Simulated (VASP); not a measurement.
# Ba2Hg2Ge2Se7 (a cell with a defect) in VASP: single point with PBE

Aim: the single point of Ba2Hg2Ge2Se7 (a cell with a defect) with PBE.

All numbers are computed with VASP 6.6.1; they aren't measurements. Logs are shortened: lines on timing, memory, paths and dates and some standing lists are left out, and cuts for length are marked.

### 1 Starting point

The cell holds a defect, 13 atoms: a = 11.220 Å, b = 6.507 Å, c = 6.472 Å, α = 119.90°, β = 91.98°, γ = 89.19°.

The cell was built by a generator and needn't be a form met in nature.

### 2 Single point, PBE, collinear spin, zero start

Input file INCAR:

```
SYSTEM = Ba2Hg2Ge2Se7
  ALGO = Normal
  EDIFF = 1E-7
  ENCUT = 520
  GGA = PE
  ISIF = 2
  ISMEAR = 0
  ISPIN = 2
  LASPH = .TRUE.
  LCHARG = .FALSE.
  LORBIT = 11
  LREAL = .FALSE.
  LWAVE = .FALSE.
  MAGMOM = 0 0 0 0 0 0 0 0 0 0 0 0 0
  NBANDS = 73
  NELECT = 113.0
  NELM = 150
  PREC = Accurate
  SIGMA = 0.1423
```

Input file KPOINTS:

```
Automatic mesh
0
Gamma
  2 3 3
  0 0 0.5
```

Input file POSCAR:

```
Ba2Hg2Ge2Se7
1.0
  -11.2186020000     -0.1597410000     -0.1126230000
   -0.0448500000     -5.6275820000      3.2671250000
    0.1117400000      5.6060410000      3.2315720000
Ba Hg Ge Se
2 2 2 7
Direct
    0.0000610000      0.9919380000      0.0064650000
    0.4976700000      0.0025760000      0.0052450000
    0.7504460000      0.5984790000      0.2598440000
    0.2460180000      0.2567930000      0.5949600000
    0.7545450000      0.2768580000      0.7088260000
    0.2490090000      0.6949410000      0.2596930000
    0.4194240000      0.9335040000      0.4641210000
    0.5853890000      0.4654000000      0.9247290000
    0.0848110000      0.9234830000      0.4626430000
    0.7482700000      0.8910610000      0.6982010000
    0.2468520000      0.6899670000      0.9007930000
    0.7535000000      0.1738250000      0.2992650000
    0.2514950000      0.3128320000      0.1831750000
```

Potentials or basis: VASP PAW PBE potentials, release 64 (Ba_sv, Hg, Ge_d, Se).

Run with:

```console
$ cat potpaw_PBE.64/Ba_sv/POTCAR potpaw_PBE.64/Hg/POTCAR potpaw_PBE.64/Ge_d/POTCAR potpaw_PBE.64/Se/POTCAR > POTCAR
$ mpirun -np 1 vasp_std > vasp.out
```

OUTCAR:

```text
SYSTEM = Ba2Hg2Ge2Se7
   EDIFF = 1E-7
   ENCUT = 520
   GGA = PE
   ISIF = 2
   ISMEAR = 0
   ISPIN = 2
   LASPH = .TRUE.
   LORBIT = 11
   LREAL = .FALSE.
   NELECT = 113.0
   NELM = 150
   PREC = Accurate

 ion  position               nearest neighbor table
   1  0.000  0.992  0.006-  11 3.26  12 3.27  10 3.28   9 3.31  13 3.35   9 3.49   4 4.24
   2  0.498  0.003  0.005-  12 3.27  13 3.28  11 3.34  10 3.36   7 3.36   7 3.39   8 3.40   8 3.46

   3  0.750  0.598  0.260-  10 2.51   8 2.60  12 2.90   5 3.11
   4  0.246  0.257  0.595-  11 2.51   9 2.62   7 2.67  13 2.87   6 3.19   1 4.24
   5  0.755  0.277  0.709-   8 2.34  12 2.39  10 2.48   3 3.11
   6  0.249  0.695  0.260-  13 2.28  11 2.31   9 2.34   7 2.38   4 3.19
   7  0.419  0.934  0.464-   6 2.38   4 2.67   2 3.36   2 3.39
   8  0.585  0.465  0.925-   5 2.34   3 2.60   2 3.40   2 3.46
   9  0.085  0.923  0.463-   6 2.34   4 2.62   1 3.31   1 3.49
  10  0.748  0.891  0.698-   5 2.48   3 2.51   1 3.28   2 3.36
  11  0.247  0.690  0.901-   6 2.31   4 2.51   1 3.26   2 3.34
  12  0.754  0.174  0.299-   5 2.39   3 2.90   1 3.27   2 3.27
  13  0.251  0.313  0.183-   6 2.28   4 2.87   2 3.28   1 3.35

  LATTYP: Found a triclinic cell.
 ALAT       =    11.2347705873
 B/A-ratio  =     0.5792165256
 C/A-ratio  =     2.2613456732
 COS(alpha) =     0.0019636133
 COS(beta)  =     0.4497804723
 COS(gamma) =     0.8663985271

  Lattice vectors:

 A1 = (  -0.1565900000, -11.2336230000,   0.0355530000)
 A2 = (  -0.0448500000,  -5.6275820000,   3.2671250000)
 A3 = ( -11.5758620000, -11.3287410000, -19.5731610000)

Analysis of symmetry for initial positions (statically):
=====================================================================
 Subroutine PRICEL returns:
 Original cell was already a primitive cell.

 Routine SETGRP: Setting up the symmetry group for a
 triclinic supercell.

 Subroutine GETGRP returns: Found  1 space group operations
 (whereof  1 operations were pure point group operations)
 out of a pool of  2 trial point group operations.

The static configuration has the point symmetry C_1 .

Analysis of symmetry for dynamics (positions and initial velocities):
=====================================================================
 Subroutine PRICEL returns:
 Original cell was already a primitive cell.

[... 187 lines left out ...]
 spin component 1

 k-point     1 :       0.0000   -0.0000    0.1667
  band No.  band energies     occupation
      1     -25.6050      1.00000
      2     -25.1482      1.00000
      3     -22.9161      1.00000
      4     -22.8991      1.00000
      5     -22.8987      1.00000
      6     -22.8886      1.00000
[... 699 lines left out ...]
     67       5.9040      0.00000
     68       6.1029      0.00000
 Fermi energy:         1.6937146209

 spin component 2

 k-point     1 :       0.0000   -0.0000    0.1667
  band No.  band energies     occupation
      1     -25.6050      1.00000
      2     -25.1482      1.00000
      3     -22.9161      1.00000
      4     -22.8991      1.00000
      5     -22.8987      1.00000
      6     -22.8885      1.00000
[... 699 lines left out ...]
     67       5.9040      0.00000
     68       6.1030      0.00000
 [bands above 68 left out]

------------------------ aborting loop because EDIFF is reached ----------------------------------------

  FORCE on cell =-STRESS in cart. coord.  units (eV):
  Direction    XX          YY          ZZ          XY          YZ          ZX
  --------------------------------------------------------------------------------------
  -------------------------------------------------------------------------------------
  Total        1.2348746      0.0970485      4.4029353     -1.2022787     -0.1575847      1.0625249
  in kB        4.8329758      0.3798225     17.2319355     -4.7054038     -0.6167453      4.1584442
  external PRESSURE =       7.4815779 kB  Pullay stress =       0.0000000 kB

 VOLUME and BASIS-vectors are now :
 -----------------------------------------------------------------------------
  energy-cutoff  :      520.00
  volume of cell :      409.37
      direct lattice vectors                 reciprocal lattice vectors
   -11.218602000 -0.159741000 -0.112623000    -0.089164660  0.001245820  0.000921886
    -0.044850000 -5.627582000  3.267125000    -0.000281295 -0.088528473  0.153586453
     0.111740000  5.606041000  3.231572000    -0.002823073  0.089545861  0.154202872

 POSITION                                       TOTAL-FORCE (eV/Angst)
 -----------------------------------------------------------------------------------
     -0.04445     -5.54598      3.26167        -0.408788     -0.153380     -0.002946
     -5.58269     -0.06459     -0.03068         0.253377     -0.125673     -0.074307
     -8.41676     -2.03117      2.71049         0.237607      0.183403     -0.138779
     -2.70501      1.85095      2.73392        -0.192313     -0.242986      0.115400
     -8.39815      2.29513      3.11017        -0.672413      0.227178     -0.389470
     -2.79568     -2.49476      3.08163        -0.439085      0.507691      0.416886
     -4.69536     -2.71849      4.50248        -0.421713      0.255631      0.070622
     -6.48479      2.47148      4.44292         0.759377     -0.215839      0.264097
     -0.94118     -2.61693      4.50265         1.127220      0.367575      0.096518
     -8.35649     -1.21990      5.08322        -0.172317     -0.054893      0.383000
     -2.69962      1.12760      5.13738         0.015484     -1.159176     -0.171924
     -8.42757      0.57911      1.45014        -0.269561     -0.135574     -0.000046
     -2.81498     -0.77378      1.58568         0.183124      0.546044     -0.569051
 -----------------------------------------------------------------------------------
    total drift:                                0.002838      0.000857     -0.001473

  FREE ENERGIE OF THE ION-ELECTRON SYSTEM (eV)
  ---------------------------------------------------
  free  energy   TOTEN  =       -48.8363677007 eV

  energy  without entropy=      -48.7895183785  energy(sigma->0) =      -48.81294304

 total charge

# of ion       s       p       d       tot
------------------------------------------
    1        2.003   5.605   0.234   7.842
    2        2.004   5.607   0.245   7.856
    3        0.744   0.321   9.367  10.433
    4        0.707   0.398   9.387  10.491
    5        1.178   1.009  10.058  12.245
    6        1.091   1.182  10.139  12.412
    7        1.464   2.343   0.025   3.832
    8        1.475   2.310   0.032   3.817
    9        1.460   2.365   0.028   3.853
   10        1.468   2.317   0.029   3.815
   11        1.461   2.387   0.035   3.883
   12        1.468   2.323   0.022   3.813
   13        1.459   2.381   0.025   3.865
--------------------------------------------------
tot         17.981  30.549  39.627  88.156

 magnetization (x)

# of ion       s       p       d       tot
------------------------------------------
    1       -0.000   0.000   0.000   0.000
    2        0.000   0.000   0.000   0.000
    3        0.000   0.000   0.000   0.000
    4       -0.000   0.000   0.000   0.000
    5        0.000   0.000   0.000   0.000
    6        0.000   0.000   0.000   0.000
    7        0.000   0.000   0.000   0.000
    8        0.000   0.000   0.000   0.000
    9        0.000   0.000   0.000   0.000
   10        0.000   0.000   0.000   0.000
   11        0.000   0.000   0.000   0.000
   12        0.000   0.000   0.000   0.000
   13        0.000   0.000   0.000   0.000
--------------------------------------------------
tot          0.000   0.001   0.000   0.001
```

stdout:

```text
POSCAR found type information on POSCAR BaHgGeSe
 POSCAR found :  4 types and      13 ions
 scaLAPACK will be used
 LDA part: xc-table for (Slater+PW92), standard interpolation
 POSCAR, INCAR and KPOINTS ok, starting setup
 FFT: planning ... GRIDC
 FFT: planning ... GRID_SOFT
 FFT: planning ... GRID
 WAVECAR not read
 entering main loop
 the old and the new charge density differ
 old charge density:   114.00000 new  113.00000
    0.134E+01
```

It took 11 min on 1 thread of AMD EPYC 9R45 (Zen 5), shared host; peak memory 0.83 GiB.

Results:

```yaml
Free_energy: -48.8364 eV
Largest_force: 1.190 eV/Å
Band_gap_on_the_k_mesh: none (metal or under the smearing width)
Net_moment: 0.00 μB per cell
Valence_electrons_inside_the_program's_atomic_spheres: Ba 7.84, 7.86; Hg 10.43, 10.49; Ge 12.24, 12.41; Se 3.83, 3.82, 3.85, 3.81, 3.88, 3.87
```

Forces in eV/Å, atoms in the order of the input:
```
Ba  -0.409 -0.153 -0.003
Ba   0.253 -0.126 -0.074
Hg   0.238  0.183 -0.139
Hg  -0.192 -0.243  0.115
Ge  -0.672  0.227 -0.389
Ge  -0.439  0.508  0.417
Se  -0.422  0.256  0.071
Se   0.759 -0.216  0.264
Se   1.127  0.368  0.097
Se  -0.172 -0.055  0.383
Se   0.015 -1.159 -0.172
Se  -0.270 -0.136  0.000
Se   0.183  0.546 -0.569
```

Levels at points of the mesh, in eV from the Fermi level:
Spin up:
```
           k point  band 54  band 55  band 56  band 57  band 58  band 59  band 60  band 61
(0.00, 0.00, 0.50)    -0.97    -0.63    -0.53    -0.19     1.37     2.10     2.34     2.90
(0.50, 0.00, 0.50)    -1.07    -0.61    -0.54    -0.13     1.36     1.88     2.55     3.01
```
Spin down:
```tsv
k point	band 55	band 56	band 57	band 58	band 59	band 60
(0.00, 0.00, 0.50)	-0.63	-0.53	-0.19	1.37	2.10	2.34
(0.50, 0.00, 0.50)	-0.61	-0.54	-0.13	1.36	1.88	2.55
```

Caveat: the k mesh is coarse (spacing up to 0.37 Å⁻¹), so the values aren't converged; the cell carries a net charge on a neutralising background, which shifts energy and pressure; the cell is charged against a uniform background, so pressure and absolute levels hang on convention. The run has no spin-orbit coupling, so splittings on Ba, Hg are missing.
